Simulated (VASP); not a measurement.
## VSe2: convergence with the precision settings and k-mesh

Aim: find what the precision settings and k-mesh change for VSe2, and what they cost. The atoms are off their equilibrium sites, so that forces can be compared too. The series runs use r2SCAN. The precision settings tried: PREC = Low; PREC = Medium; PREC = Normal; PREC = Single; PREC = Accurate; LREAL = Auto; ADDGRID = .TRUE.; LASPH = .FALSE.. The k-mesh tried: 2 2 1; 3 3 2; 4 4 2; 5 5 3; 7 7 3; 9 9 5; 11 11 6; 14 14 7. The atoms of the start are displaced at random from the sites of a P-3m1 cell.

Calculated with VASP 6.6.1; r2SCAN, spin-polarised from a ferromagnetic start (one magnetic atom a cell); plane waves and PAW (V_sv, Se).

The database entry behind the starting cell differs from later determinations by our own check (c about 0.5 % long), so it need not match the best structure at ambient conditions.

### Step 1. The structure

It takes space group P1 (No. 1, triclinic). The conventional cell has a = 3.355 Å, b = 3.355 Å, c = 6.134 Å, α = 90.00°, β = 90.00°, γ = 120.00°. V has 6 Se at 2.41 to 2.55 Å nearest. Nearest to Se lie 3 V at 2.41 to 2.48 Å. Se has 3 V at 2.47 to 2.55 Å nearest. Farther neighbours and most contacts between anions are not listed.

### Step 2. Precision settings: PREC = Low

PREC sets the FFT grids, and LREAL, ADDGRID and LASPH trade speed for accuracy. r2SCAN adds the kinetic-energy density, costs more than a GGA and is run with LASPH.

Contents of INCAR:

```
SYSTEM = VSe2
PREC = Low
ENCUT = 400
EDIFF = 1E-06
NELM = 100
ISMEAR = -1
SIGMA = 0.05
LREAL = .FALSE.
ALGO = Normal
METAGGA = R2SCAN
LASPH = .TRUE.
NBANDS = 22
ISPIN = 2
MAGMOM = 2 0 0
LMAXMIX = 4
LORBIT = 11
LWAVE = .FALSE.
LCHARG = .FALSE.
KPAR = 4
ISIF = 2
```

Contents of POSCAR:

```
VSe2
1.0
    3.3550000000      0.0000000000      0.0000000000
   -1.6775000000      2.9055152297      0.0000000000
    0.0000000000      0.0000000000      6.1340000000
V Se
1 2
Direct
    0.0014560000     -0.0209120000      0.0057140000
    0.3364280000      0.6624350000      0.2480510000
    0.6798520000      0.3364570000      0.7412570000
```

Contents of KPOINTS:

```
Automatic mesh
0
Gamma
8 8 4
0 0 0
```

PAW data sets: V_sv and Se (PBE family, release 64).

Command:

```sh
$ mpirun -np 4 vasp_std
```

What it wrote:

```text
[banner, memory and clock lines left out]
running    4 mpi-ranks, on    1 nodes
 distrk:  each k-point on    1 cores,    4 groups
 distr:  one band on    1 cores,    1 groups

 POSCAR found type information on POSCAR V Se
 POSCAR found :  2 types and       3 ions
|                                                                             |
|               ----> ADVICE to this user running VASP <----                  |
|                                                                             |
|     You enforced a specific xc type in the INCAR file but a different       |
|     [... a line on the potential file left out ...]
|     I HOPE YOU KNOW WHAT YOU ARE DOING!                                     |
|                                                                             |

 LDA part: xc-table for (None), standard interpolation
 POSCAR, INCAR and KPOINTS ok, starting setup
 FFT: planning ... GRIDC
 FFT: planning ... GRID_SOFT
 FFT: planning ... GRID
 WAVECAR not read
 entering main loop
       N       E                     dE             d eps       ncg     rms          rms(c)
DAV:   1     0.136410762556E+03    0.13641E+03   -0.10735E+04 12216   0.904E+02
DAV:   2    -0.443111238938E+02   -0.18072E+03   -0.17399E+03 12956   0.277E+02
DAV:   3    -0.529084644426E+02   -0.85973E+01   -0.85165E+01 14044   0.602E+01
DAV:   4    -0.529807572498E+02   -0.72293E-01   -0.72267E-01 12918   0.602E+00
DAV:   5    -0.529812225536E+02   -0.46530E-03   -0.46528E-03 14184   0.532E-01    0.234E+01
DAV:   6    -0.497136043738E+02    0.32676E+01   -0.61760E+01 11982   0.522E+01    0.236E+01
DAV:   7    -0.458986730963E+02    0.38149E+01   -0.75383E+01 12562   0.483E+01    0.915E+00
DAV:   8    -0.451987590134E+02    0.69991E+00   -0.28863E+00 12282   0.928E+00    0.397E+00
DAV:   9    -0.451668373304E+02    0.31922E-01   -0.44435E-01 13636   0.393E+00    0.142E+00
DAV:  10    -0.452007603119E+02   -0.33923E-01   -0.20123E-01 12826   0.228E+00    0.136E+00
DAV:  11    -0.451971281459E+02    0.36322E-02   -0.90283E-02 12822   0.179E+00    0.454E-01
DAV:  12    -0.451988054193E+02   -0.16773E-02   -0.81358E-03 13116   0.580E-01    0.306E-01
DAV:  13    -0.451990508083E+02   -0.24539E-03   -0.46511E-03 13490   0.431E-01    0.122E-01
DAV:  14    -0.451991864542E+02   -0.13565E-03   -0.79891E-04 13018   0.168E-01    0.615E-02
DAV:  15    -0.451992518025E+02   -0.65348E-04   -0.33151E-04 13982   0.950E-02    0.456E-02
DAV:  16    -0.451992441610E+02    0.76415E-05   -0.10081E-04 13074   0.745E-02    0.150E-02
DAV:  17    -0.451992523021E+02   -0.81411E-05   -0.27147E-05 12090   0.302E-02    0.126E-02
DAV:  18    -0.451992556512E+02   -0.33491E-05   -0.15090E-05 12794   0.180E-02    0.910E-03
DAV:  19    -0.451992566897E+02   -0.10385E-05   -0.15313E-05 11306   0.176E-02    0.671E-03
DAV:  20    -0.451992563287E+02    0.36107E-06   -0.32688E-05 13498   0.255E-02    0.473E-03
DAV:  21    -0.451992574708E+02   -0.11422E-05   -0.11607E-05 10096   0.141E-02    0.333E-03
DAV:  22    -0.451992579767E+02   -0.50590E-06   -0.91785E-07  6332   0.713E-03
   1 F= -.45199258E+02 E0= -.45194333E+02  d E =-.985053E-02  mag=     1.0615
```

Elapsed: 80 s, on 4 MPI ranks of Intel Xeon Platinum 8488C (Sapphire Rapids), shared host; peak memory 0.99 GiB.

The logs omit lines about the potential files and the build; timing stands in the text.

OUTCAR, selected parts (step 2):

```text
ion  position               nearest neighbor table
   1  0.001  0.979  0.006-   2 2.41   2 2.44   3 2.47   2 2.48   3 2.55   3 2.55
   2  0.336  0.662  0.248-   1 2.41   1 2.44   1 2.48
   3  0.680  0.336  0.741-   1 2.47   1 2.55   1 2.55

  LATTYP: Found a hexagonal cell.
 ALAT       =     3.3550000000
 C/A-ratio  =     1.8283159463

 Subroutine GETGRP returns: Found  1 space group operations
 (whereof  1 operations were pure point group operations)

The static configuration has the point symmetry C_1 .

 Found    132 irreducible k-points:

   k-points           NKPTS =    132   k-points in BZ     NKDIM =    132   number of bands    NBANDS=     22

   dimension x,y,z NGX =    16 NGY =   16 NGZ =   30
   dimension x,y,z NGXF=    18 NGYF=   18 NGZF=   36

   ENCUT  =  400.0 eV  29.40 Ry    5.42 a.u.   5.47  5.47 10.00*2*pi/ulx,y,z

   NELECT =      25.0000    total number of electrons

 k-points in reciprocal lattice and weights: Automatic mesh
   0.00000000  0.00000000  0.00000000       0.004
   0.12500000  0.00000000  0.00000000       0.008
   0.00000000  0.12500000  0.00000000       0.008
  -0.12500000  0.12500000  0.00000000       0.008
   0.25000000  0.00000000  0.00000000       0.008
   0.00000000  0.25000000  0.00000000       0.008
  -0.25000000  0.25000000  0.00000000       0.008
   0.37500000 -0.00000000  0.00000000       0.008
   0.00000000  0.37500000  0.00000000       0.008
[...]
-0.25000000 -0.37500000  0.50000000       0.008
   0.37500000  0.37500000  0.50000000       0.008

 average (electrostatic) potential at core
       1 -80.5258       2 -57.3309       3 -57.2941

 E-fermi :   5.3440

 spin component 1
 k-point     1 :       0.0000    0.0000    0.0000
  band No.  band energies     occupation
    ...
      9       2.6295      1.00000
     10       4.3476      1.00000
     11       4.3914      1.00000
     12       4.4467      1.00000
     13       5.0723      0.99566
     14       6.2592      0.00000
     15       6.2905      0.00000
     16       8.5212      0.00000
     17       8.5624      0.00000
     18      12.1470      0.00000
    ...

 k-point     2 :       0.1250    0.0000    0.0000
  band No.  band energies     occupation
    ...
      9       2.6359      1.00000
     10       3.7510      1.00000
     11       4.1495      1.00000
     12       4.4378      1.00000
     13       5.0213      0.99843
     14       5.7551      0.00027
     15       6.2399      0.00000
     16       7.9644      0.00000
     17       8.4560      0.00000
     18      12.8824      0.00000
    ...

 k-point     3 :       0.0000    0.1250    0.0000
  band No.  band energies     occupation
    ...
      9       2.6767      1.00000
     10       3.7312      1.00000
     11       4.1460      1.00000
     12       4.4042      1.00000
     13       5.0663      0.99614
     14       5.7434      0.00034
     15       6.2756      0.00000
     16       7.9637      0.00000
     17       8.4424      0.00000
     18      12.8915      0.00000
    ...

 k-point     4 :      -0.1250    0.1250    0.0000
  band No.  band energies     occupation
    ...
      9       2.6760      1.00000
     10       3.7456      1.00000
     11       4.1386      1.00000
     12       4.4426      1.00000
     13       5.0065      0.99883
     14       5.7525      0.00028
     15       6.2658      0.00000
     16       7.9966      0.00000
     17       8.4146      0.00000
     18      12.8889      0.00000
    ...

 k-point     5 :       0.2500    0.0000    0.0000
  band No.  band energies     occupation
    ...
      9       2.0043      1.00000
     10       2.6751      1.00000
     11       3.8099      1.00000
     12       4.0504      1.00000
     13       4.4727      1.00000
     14       5.6370      0.00284
     15       5.9409      0.00001
     16       7.9749      0.00000
     17       8.4119      0.00000
     18      13.0139      0.00000
    ...

 k-point     6 :       0.0000    0.2500    0.0000
  band No.  band energies     occupation
    ...
      9       1.9733      1.00000
     10       2.6922      1.00000
     11       3.8575      1.00000
     12       3.9584      1.00000
     13       4.5164      1.00000
     14       5.6465      0.00235
     15       5.9966      0.00000
     16       7.9815      0.00000
     17       8.4033      0.00000
     18      13.0100      0.00000
    ...

  Total        1.5663302      1.3392313      0.4495202     -0.0910098      0.0007674      0.2355222
  in kB       41.9695636     35.8844864     12.0448195     -2.4385924      0.0205627      6.3107790
  external PRESSURE =      29.9662898 kB  Pullay stress =       0.0000000 kB

  energy-cutoff  :      400.00
  volume of cell :       59.79
      direct lattice vectors                 reciprocal lattice vectors
     3.355000000  0.000000000  0.000000000     0.298062593  0.172086518  0.000000000
    -1.677500000  2.905515230  0.000000000     0.000000000  0.344173037  0.000000000
     0.000000000  0.000000000  6.134000000     0.000000000  0.000000000  0.163025758

 POSITION                                       TOTAL-FORCE (eV/Angst)
 -----------------------------------------------------------------------------------
     -1.63754      2.84476      0.03505        -0.173100      0.335683     -0.899942
      0.01748      1.92471      1.52154         0.167264     -0.163043      0.413706
      1.71650      0.97758      4.54687         0.005836     -0.172640      0.486236
 -----------------------------------------------------------------------------------
    total drift:                               -0.139100      0.137112      0.184615

  FREE ENERGIE OF THE ION-ELECTRON SYSTEM (eV)
  ---------------------------------------------------
  free  energy   TOTEN  =       -45.1992579767 eV

  energy  without entropy=      -45.1894074443  energy(sigma->0) =      -45.19433271

 total charge
# of ion       s       p       d       tot
------------------------------------------
    1        2.235   6.217   3.000  11.453
    2        1.477   2.417   0.053   3.947
    3        1.482   2.359   0.044   3.885
--------------------------------------------------
tot          5.195  10.994   3.097  19.285

 magnetization (x)
# of ion       s       p       d       tot
------------------------------------------
    1        0.020   0.010   1.257   1.288
    2       -0.001  -0.118   0.009  -0.110
    3       -0.002  -0.160   0.005  -0.157
--------------------------------------------------
tot          0.017  -0.268   1.272   1.021

[... 6 further parts left out ...]
```

The cell holds one magnetic atom, so no antiferromagnetic order fits into it. The k-mesh is coarse for a metal. The PAW data sets were made with PBE, which is usual practice but a small mismatch for other functionals.

Numbers from this step:

```yaml
scf_cycles: 22
electrons: 25
bands: 22
irreducible_k_points: 132
symmetry_operations: 1
free_energy_toten: -45.20 eV
energy_at_zero_smearing: -45.19 eV
fermi_energy: 5.344 eV
pressure: 2.997 GPa
moment_of_the_cell_from_the_last_line_of_the_log: 1.062 μB
metallic: yes
```

Spin moment in the PAW sphere by atom:

| atom | spin moment in the PAW sphere (μB) |
| --- | --- |
| V1 | 1.29 |
| Se2 | -0.11 |
| Se3 | -0.16 |

The series starts at -15.0648 eV an atom and 3.00 GPa, after 22 cycles in 80 s.

### Step 3. Precision settings: PREC = Medium

Changes to INCAR since step 2:

```diff
@@ -1,3 +1,3 @@
 SYSTEM = VSe2
-PREC = Low
+PREC = Medium
 ENCUT = 400
```

POSCAR is that of step 2.

KPOINTS is that of step 2.

Command:

```sh
$ mpirun -np 4 vasp_std
```

What it wrote:

```text
[banner, memory and clock lines left out]
running    4 mpi-ranks, on    1 nodes
[...]
[... a notice as in an earlier step ...]

 LDA part: xc-table for (None), standard interpolation
 POSCAR, INCAR and KPOINTS ok, starting setup
[...]
entering main loop
       N       E                     dE             d eps       ncg     rms          rms(c)
DAV:   1     0.136407100102E+03    0.13641E+03   -0.10734E+04 12216   0.904E+02
DAV:   2    -0.443130675628E+02   -0.18072E+03   -0.17399E+03 12956   0.277E+02
DAV:   3    -0.529104115244E+02   -0.85973E+01   -0.85165E+01 14056   0.602E+01
DAV:   4    -0.529826941524E+02   -0.72283E-01   -0.72257E-01 12918   0.602E+00
[...]
DAV:  21    -0.451946260395E+02   -0.26701E-05   -0.19920E-05 12456   0.184E-02    0.452E-03
DAV:  22    -0.451946272621E+02   -0.12226E-05   -0.13825E-06  7562   0.881E-03    0.250E-03
DAV:  23    -0.451946274477E+02   -0.18553E-06   -0.15177E-06  6132   0.637E-03
   1 F= -.45194627E+02 E0= -.45189715E+02  d E =-.982565E-02  mag=     1.0613
```

It took 91 s on 4 MPI ranks; peak memory 1.1 GiB.

From OUTCAR (step 3):

```text
  Total        1.5206664      1.2932820      0.4289459     -0.0281754      0.0018739      0.2170289
  in kB       40.7460087     34.6532809     11.4935368     -0.7549564      0.0502113      5.8152537
  external PRESSURE =      28.9642755 kB  Pullay stress =       0.0000000 kB

 POSITION                                       TOTAL-FORCE (eV/Angst)
 -----------------------------------------------------------------------------------
     -1.63754      2.84476      0.03505        -0.069795      0.222535     -1.018112
      0.01748      1.92471      1.52154         0.113817     -0.105288      0.468507
      1.71650      0.97758      4.54687        -0.044022     -0.117247      0.549606
 -----------------------------------------------------------------------------------
    total drift:                                0.016811     -0.037283      0.015119

  FREE ENERGIE OF THE ION-ELECTRON SYSTEM (eV)
  ---------------------------------------------------
  free  energy   TOTEN  =       -45.1946274477 eV

  energy  without entropy=      -45.1848017968  energy(sigma->0) =      -45.18971462

 magnetization (x)
# of ion       s       p       d       tot
------------------------------------------
    1        0.021   0.010   1.258   1.289
    2       -0.001  -0.118   0.009  -0.111
    3       -0.002  -0.161   0.005  -0.157
--------------------------------------------------
tot          0.017  -0.269   1.273   1.021

[... 2 parts as in an earlier step ...]

[... 1 further part left out ...]
[key lines of the parts left out:]
E-fermi :   5.3455
```

Against the first of the series the energy moves by +1.54 meV an atom and the pressure by -0.10 GPa, after 23 cycles in 91 s.

### Step 4. Precision settings: PREC = Normal

Changes to INCAR since step 3:

```diff
@@ -1,3 +1,3 @@
 SYSTEM = VSe2
-PREC = Medium
+PREC = Normal
 ENCUT = 400
```

POSCAR is that of step 3.

KPOINTS is that of step 3.

Command:

```sh
$ mpirun -np 4 vasp_std
```

What it wrote:

```text
[... set-up lines as in an earlier step ...]
 entering main loop
       N       E                     dE             d eps       ncg     rms          rms(c)
DAV:   1     0.136407116454E+03    0.13641E+03   -0.10734E+04 12216   0.904E+02
DAV:   2    -0.443130338415E+02   -0.18072E+03   -0.17399E+03 12956   0.277E+02
DAV:   3    -0.529103688118E+02   -0.85973E+01   -0.85165E+01 14056   0.602E+01
DAV:   4    -0.529826513403E+02   -0.72283E-01   -0.72257E-01 12918   0.602E+00
[...]
DAV:  21    -0.451957293898E+02   -0.44692E-05   -0.21274E-05 12630   0.206E-02    0.490E-03
DAV:  22    -0.451957310805E+02   -0.16907E-05   -0.20989E-06  8038   0.106E-02    0.267E-03
DAV:  23    -0.451957312078E+02   -0.12731E-06   -0.32231E-06  6240   0.833E-03
   1 F= -.45195731E+02 E0= -.45190842E+02  d E =-.977884E-02  mag=     1.0613
```

Wall time 99 s (4 MPI ranks); peak memory 1 GiB; 6.5 min of CPU time.

OUTCAR, selected parts (step 4):

```text
  Total        1.5279193      1.2796708      0.4395788     -0.0018660      0.0050862      0.2139749
  in kB       40.9403508     34.2885715     11.7784421     -0.0499978      0.1362838      5.7334227
  external PRESSURE =      29.0024548 kB  Pullay stress =       0.0000000 kB

 POSITION                                       TOTAL-FORCE (eV/Angst)
 -----------------------------------------------------------------------------------
     -1.63754      2.84476      0.03505        -0.074138      0.232817     -1.052781
      0.01748      1.92471      1.52154         0.114783     -0.109583      0.485056
      1.71650      0.97758      4.54687        -0.040646     -0.123234      0.567725
 -----------------------------------------------------------------------------------
    total drift:                                0.006528     -0.024190     -0.037905

  FREE ENERGIE OF THE ION-ELECTRON SYSTEM (eV)
  ---------------------------------------------------
  free  energy   TOTEN  =       -45.1957312078 eV

  energy  without entropy=      -45.1859523637  energy(sigma->0) =      -45.19084179

[... 3 parts as in an earlier step ...]

[... 1 further part left out ...]
[key lines of the parts left out:]
E-fermi :   5.3454
```

Against the first of the series the energy moves by +1.16 meV an atom and the pressure by -0.10 GPa, after 23 cycles in 99 s.

### Step 5. Precision settings: PREC = Single

Changes to INCAR since step 4:

```diff
@@ -1,3 +1,3 @@
 SYSTEM = VSe2
-PREC = Normal
+PREC = Single
 ENCUT = 400
```

POSCAR is that of step 4.

KPOINTS is that of step 4.

Command:

```sh
$ mpirun -np 4 vasp_std
```

What it wrote:

```text
[... set-up lines as in an earlier step ...]
 entering main loop
       N       E                     dE             d eps       ncg     rms          rms(c)
DAV:   1     0.136407735367E+03    0.13641E+03   -0.10734E+04 12216   0.904E+02
DAV:   2    -0.443126824138E+02   -0.18072E+03   -0.17399E+03 12956   0.277E+02
DAV:   3    -0.529100444620E+02   -0.85974E+01   -0.85165E+01 14050   0.602E+01
DAV:   4    -0.529823308938E+02   -0.72286E-01   -0.72260E-01 12918   0.601E+00
[...]
DAV:  17    -0.451961850988E+02   -0.61251E-05   -0.21363E-05 12258   0.264E-02    0.104E-02
DAV:  18    -0.451961872821E+02   -0.21833E-05   -0.87827E-06  9916   0.136E-02    0.652E-03
DAV:  19    -0.451961873220E+02   -0.39933E-07   -0.57782E-06  7980   0.111E-02
   1 F= -.45196187E+02 E0= -.45191218E+02  d E =-.993948E-02  mag=     1.0610
```

Run time: 3 min. Hardware: 4 MPI ranks; peak memory 1 GiB; 12 min of CPU time.

From OUTCAR (step 5):

```text
  Total        1.4940904      1.3725873      0.4747274     -0.1145883      0.0175037      0.2189662
  in kB       40.0339099     36.7782548     12.7202436     -3.0703756      0.4690101      5.8671649
  external PRESSURE =      29.8441361 kB  Pullay stress =       0.0000000 kB

 POSITION                                       TOTAL-FORCE (eV/Angst)
 -----------------------------------------------------------------------------------
     -1.63754      2.84476      0.03505        -0.076352      0.252418     -1.110309
      0.01748      1.92471      1.52154         0.120991     -0.119333      0.514093
      1.71650      0.97758      4.54687        -0.044639     -0.133086      0.596216
 -----------------------------------------------------------------------------------
    total drift:                                0.011936      0.003049     -0.129398

  FREE ENERGIE OF THE ION-ELECTRON SYSTEM (eV)
  ---------------------------------------------------
  free  energy   TOTEN  =       -45.1961873220 eV

  energy  without entropy=      -45.1862478455  energy(sigma->0) =      -45.19121758

 magnetization (x)
# of ion       s       p       d       tot
------------------------------------------
    1        0.021   0.010   1.257   1.288
    2       -0.001  -0.118   0.009  -0.110
    3       -0.002  -0.161   0.005  -0.157
--------------------------------------------------
tot          0.017  -0.269   1.271   1.020

[... 2 parts as in an earlier step ...]

[... 1 further part left out ...]
[key lines of the parts left out:]
E-fermi :   5.3490
```

Against the first of the series the energy moves by +1.04 meV an atom and the pressure by -0.01 GPa, after 19 cycles in 3 min.

(Part 1 of 4 ends here.)

[Lines on the potential files, build, host, timing and source positions are cut from VASP's logs without a mark.]

[Logs are printed without paths, hosts, clocks, repeated set-up lines and the standing remarks that a program may print on its own settings, such as how far it seeks lower states.]

[Hosts, paths, dates, database ids (printed as entryN), source tags and the programs' standing remarks are cut or masked in the printed files.]

[A measured line is paired with the nearest computed mode of its activity, which favours agreement.]

[In band tables of VASP the shares of atoms and orbitals are scaled to a sum of 1 inside the atoms' spheres.]
